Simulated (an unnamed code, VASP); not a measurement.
# Y2NO2: VASP beside the unnamed code, part 2 of 3

Wanted: the spread between two codes on one cell, functional and k mesh. The cell is taken from a series of runs on this material, whose earlier steps may have relaxed, scaled, displaced or heated it; both programs get it as it stands.

VASP 6.6.1 and the unnamed code.

So far: The structure; VASP: zone-centre phonons, PBEsol.

### Step 2. VASP: zone-centre phonons, PBEsol (continued)

Level of this step: PBEsol; plane waves and PAW (N, Y_sv, O) (VASP).

From OUTCAR (step 2):

```text
ion  position               nearest neighbor table
   1  0.000  0.000  0.307-   2 2.52   3 2.52   3 2.52   2 2.52   3 2.52   2 2.52
   2  0.333  0.667  0.353-   4 2.16   4 2.16   4 2.16   1 2.52   1 2.52   1 2.52   3 3.63   3 3.63
                             3 3.63
   3  0.667  0.333  0.261-   5 2.16   5 2.16   5 2.16   1 2.52   1 2.52   1 2.52   2 3.63   2 3.63
                             2 3.63
   4  0.667  0.333  0.376-   2 2.16   2 2.16   2 2.16
   5  0.333  0.667  0.237-   3 2.16   3 2.16   3 2.16

  LATTYP: Found a hexagonal cell.
 ALAT       =     3.5102075745
 C/A-ratio  =     9.2872000610

 Subroutine GETGRP returns: Found 12 space group operations
 (whereof  6 operations were pure point group operations)

The static configuration has the point symmetry C_3v.
 The point group associated with its full space group is D_3d.

 Found     19 irreducible k-points:

   k-points           NKPTS =     19   k-points in BZ     NKDIM =     19   number of bands    NBANDS=     25

   dimension x,y,z NGX =    28 NGY =   28 NGZ =  270
   dimension x,y,z NGXF=    56 NGYF=   56 NGZF=  540

   ENCUT  =  600.0 eV  44.10 Ry    6.64 a.u.   7.01  7.01 65.11*2*pi/ulx,y,z

   NELECT =      39.0000    total number of electrons

 k-points in reciprocal lattice and weights: Automatic mesh
   0.00000000  0.00000000  0.00000000       0.007
   0.08333333  0.00000000  0.00000000       0.042
   0.16666667  0.00000000  0.00000000       0.042
   0.25000000  0.00000000  0.00000000       0.042
   0.33333333  0.00000000  0.00000000       0.042
   0.41666667  0.00000000  0.00000000       0.042
   0.50000000  0.00000000  0.00000000       0.021
   0.08333333  0.08333333  0.00000000       0.042
   0.16666667  0.08333333  0.00000000       0.083
[...]
0.33333333  0.25000000  0.00000000       0.083
   0.33333333  0.33333333  0.00000000       0.014

 average (electrostatic) potential at core
       1 -71.4022       2 -42.1496       3 -42.1496       4 -77.8617       5 -77.8617

  Total       -0.0625643     -0.0625643     -0.1131602      0.0000000      0.0000000     -0.0000000
  in kB       -0.2881530     -0.2881530     -0.5211833      0.0000000      0.0000000     -0.0000000
  external PRESSURE =      -0.3658298 kB  Pullay stress =       0.0000000 kB

  energy-cutoff  :      600.00
  volume of cell :      347.87
      direct lattice vectors                 reciprocal lattice vectors
     3.510207574  0.000000000  0.000000000     0.284883437  0.164477529  0.000000000
    -1.755103787  3.039928932  0.000000000     0.000000000  0.328955059  0.000000000
     0.000000000  0.000000000 32.600000000     0.000000000  0.000000000  0.030674847

 POSITION                                       TOTAL-FORCE (eV/Angst)
 -----------------------------------------------------------------------------------
      0.00000      0.00000     10.00000         0.000000      0.000000     -0.000000
     -0.00000      2.02662     11.50566        -0.000000     -0.000000     -0.007195
      1.75510      1.01331      8.49434         0.000000      0.000000      0.007195
      1.75510      1.01331     12.26405         0.000000      0.000000      0.003370
     -0.00000      2.02662      7.73595        -0.000000     -0.000000     -0.003370
 -----------------------------------------------------------------------------------
    total drift:                                0.000000      0.000000      0.000067

 Eigenvectors and eigenvalues of the dynamical matrix
 ----------------------------------------------------

   1 f  =   13.521759 THz    84.959716 2PiTHz  451.037321 cm-1    55.921475 meV
             X         Y         Z           dx          dy          dz
      0.000000  0.000000 10.000000     0.000000    0.000000   -0.776346
     -0.000000  2.026619 11.505662     0.000000    0.000000   -0.034576
      1.755104  1.013310  8.494338     0.000000    0.000000   -0.034576
      1.755104  1.013310 12.264050    -0.000000   -0.000000    0.444351
     -0.000000  2.026619  7.735950    -0.000000   -0.000000    0.444351

   2 f  =   13.425341 THz    84.353904 2PiTHz  447.821165 cm-1    55.522723 meV
             X         Y         Z           dx          dy          dz
      0.000000  0.000000 10.000000     0.072931   -0.121068   -0.000000
     -0.000000  2.026619 11.505662     0.128911   -0.213997   -0.000000
      1.755104  1.013310  8.494338     0.128911   -0.213997   -0.000000
      1.755104  1.013310 12.264050    -0.337420    0.560131    0.000000
     -0.000000  2.026619  7.735950    -0.337420    0.560131    0.000000

   3 f  =   13.425341 THz    84.353904 2PiTHz  447.821165 cm-1    55.522723 meV
             X         Y         Z           dx          dy          dz
      0.000000  0.000000 10.000000     0.121068    0.072931    0.000000
     -0.000000  2.026619 11.505662     0.213997    0.128911    0.000000
      1.755104  1.013310  8.494338     0.213997    0.128911    0.000000
      1.755104  1.013310 12.264050    -0.560131   -0.337420   -0.000000
     -0.000000  2.026619  7.735950    -0.560131   -0.337420   -0.000000

   4 f  =   12.513731 THz    78.626091 2PiTHz  417.413139 cm-1    51.752610 meV
             X         Y         Z           dx          dy          dz
      0.000000  0.000000 10.000000    -0.000000    0.000000   -0.000000
     -0.000000  2.026619 11.505662     0.138158   -0.229356    0.000000
      1.755104  1.013310  8.494338    -0.138158    0.229356   -0.000000
      1.755104  1.013310 12.264050    -0.337691    0.560601   -0.000000
     -0.000000  2.026619  7.735950     0.337691   -0.560601    0.000000

   5 f  =   12.513731 THz    78.626091 2PiTHz  417.413139 cm-1    51.752610 meV
             X         Y         Z           dx          dy          dz
      0.000000  0.000000 10.000000     0.000000    0.000000   -0.000000
     -0.000000  2.026619 11.505662     0.229356    0.138158   -0.000000
      1.755104  1.013310  8.494338    -0.229356   -0.138158    0.000000
      1.755104  1.013310 12.264050    -0.560601   -0.337691    0.000000
     -0.000000  2.026619  7.735950     0.560601    0.337691   -0.000000

   6 f  =   12.070608 THz    75.841865 2PiTHz  402.632134 cm-1    49.920000 meV
             X         Y         Z           dx          dy          dz
      0.000000  0.000000 10.000000    -0.000000    0.000000    0.000000
     -0.000000  2.026619 11.505662    -0.000000    0.000000    0.274046
      1.755104  1.013310  8.494338     0.000000   -0.000000   -0.274046
      1.755104  1.013310 12.264050     0.000000   -0.000000   -0.651842
     -0.000000  2.026619  7.735950    -0.000000    0.000000    0.651842

   7 f  =   10.352318 THz    65.045529 2PiTHz  345.316143 cm-1    42.813726 meV
             X         Y         Z           dx          dy          dz
      0.000000  0.000000 10.000000    -0.000000    0.000000   -0.578698
     -0.000000  2.026619 11.505662     0.000000    0.000000    0.318483
      1.755104  1.013310  8.494338     0.000000   -0.000000    0.318483
      1.755104  1.013310 12.264050    -0.000000   -0.000000   -0.480753
     -0.000000  2.026619  7.735950     0.000000    0.000000   -0.480753

   8 f  =    9.108360 THz    57.229512 2PiTHz  303.822178 cm-1    37.669132 meV
             X         Y         Z           dx          dy          dz
      0.000000  0.000000 10.000000    -0.494268    0.820516    0.000000
     -0.000000  2.026619 11.505662     0.103866   -0.172424   -0.000000
      1.755104  1.013310  8.494338     0.103866   -0.172424    0.000000
      1.755104  1.013310 12.264050    -0.013734    0.022800    0.000000
     -0.000000  2.026619  7.735950    -0.013734    0.022800    0.000000

   9 f  =    9.108360 THz    57.229512 2PiTHz  303.822178 cm-1    37.669132 meV
             X         Y         Z           dx          dy          dz
      0.000000  0.000000 10.000000     0.820516    0.494268   -0.000000
     -0.000000  2.026619 11.505662    -0.172424   -0.103866   -0.000000
      1.755104  1.013310  8.494338    -0.172424   -0.103866   -0.000000
      1.755104  1.013310 12.264050     0.022800    0.013734   -0.000000
     -0.000000  2.026619  7.735950     0.022800    0.013734   -0.000000

  10 f  =    4.198756 THz    26.381562 2PiTHz  140.055427 cm-1    17.364652 meV
             X         Y         Z           dx          dy          dz
      0.000000  0.000000 10.000000     0.000000    0.000000    0.000000
     -0.000000  2.026619 11.505662    -0.000000    0.000000   -0.651842
      1.755104  1.013310  8.494338     0.000000    0.000000    0.651842
      1.755104  1.013310 12.264050    -0.000000    0.000000   -0.274046
     -0.000000  2.026619  7.735950     0.000000   -0.000000    0.274046

  11 f  =    2.613643 THz    16.422001 2PiTHz   87.181735 cm-1    10.809153 meV
             X         Y         Z           dx          dy          dz
      0.000000  0.000000 10.000000    -0.000000   -0.000000   -0.000000
     -0.000000  2.026619 11.505662     0.337710   -0.560589   -0.000000
      1.755104  1.013310  8.494338    -0.337710    0.560589    0.000000
      1.755104  1.013310 12.264050     0.138166   -0.229351   -0.000000
     -0.000000  2.026619  7.735950    -0.138166    0.229351    0.000000

  12 f  =    2.613643 THz    16.422001 2PiTHz   87.181735 cm-1    10.809153 meV
             X         Y         Z           dx          dy          dz
      0.000000  0.000000 10.000000     0.000000    0.000000    0.000000
     -0.000000  2.026619 11.505662    -0.560589   -0.337710    0.000000
      1.755104  1.013310  8.494338     0.560589    0.337710    0.000000
      1.755104  1.013310 12.264050    -0.229351   -0.138166    0.000000
     -0.000000  2.026619  7.735950     0.229351    0.138166   -0.000000

  13 f/i=    0.004238 THz     0.026627 2PiTHz    0.141358 cm-1     0.017526 meV
             X         Y         Z           dx          dy          dz
      0.000000  0.000000 10.000000     0.000000    0.000000   -0.249791
     -0.000000  2.026619 11.505662     0.000000    0.000000   -0.630376
      1.755104  1.013310  8.494338     0.000000    0.000000   -0.630376
      1.755104  1.013310 12.264050     0.000000    0.000000   -0.267262
     -0.000000  2.026619  7.735950     0.000000    0.000000   -0.267262

  14 f/i=    0.007907 THz     0.049681 2PiTHz    0.263748 cm-1     0.032701 meV
             X         Y         Z           dx          dy          dz
      0.000000  0.000000 10.000000    -0.207452    0.139429   -0.000000
     -0.000000  2.026619 11.505662    -0.522988    0.351500   -0.000000
      1.755104  1.013310  8.494338    -0.522988    0.351500   -0.000000
      1.755104  1.013310 12.264050    -0.222226    0.149358   -0.000000
     -0.000000  2.026619  7.735950    -0.222226    0.149358   -0.000000

  15 f/i=    0.007907 THz     0.049681 2PiTHz    0.263748 cm-1     0.032701 meV
             X         Y         Z           dx          dy          dz
      0.000000  0.000000 10.000000     0.139429    0.207452    0.000000
     -0.000000  2.026619 11.505662     0.351500    0.522988    0.000000
      1.755104  1.013310  8.494338     0.351500    0.522988    0.000000
      1.755104  1.013310 12.264050     0.149358    0.222226    0.000000
     -0.000000  2.026619  7.735950     0.149358    0.222226    0.000000

 ELASTIC MODULI CONTR FROM IONIC RELAXATION (kBar)
 Direction    XX          YY          ZZ          XY          YZ          ZX
 --------------------------------------------------------------------------------
 XX        -191.5691    -64.4394   -148.3536      0.0000     44.0446     -0.0000
 YY         -64.4394   -191.5691   -148.3536      0.0000    -44.0446      0.0000
 ZZ        -148.3536   -148.3536   -226.2216      0.0000      0.0000      0.0000
 XY           0.0000      0.0000      0.0000    -63.5649      0.0000     45.4362
 YZ          44.0446    -44.0446      0.0000      0.0000   -124.5911      0.0000
 ZX          -0.0000      0.0000      0.0000     45.4362      0.0000   -130.7922
 --------------------------------------------------------------------------------
```

Energies printed during the response cycles are not total energies of the cell.

[end of part 2 of 3]

[Lines on the potential files, build, host, timing and source positions are cut from VASP's logs without a mark.]

[Logs are printed without paths, hosts, clocks, repeated set-up lines and the standing remarks that a program may print on its own settings, such as how far it seeks lower states.]

[Hosts, paths, dates, database ids (printed as entryN), source tags and the programs' standing remarks are cut or masked in the printed files.]

[VASP runs that did not converge can be left out without a line of their own.]
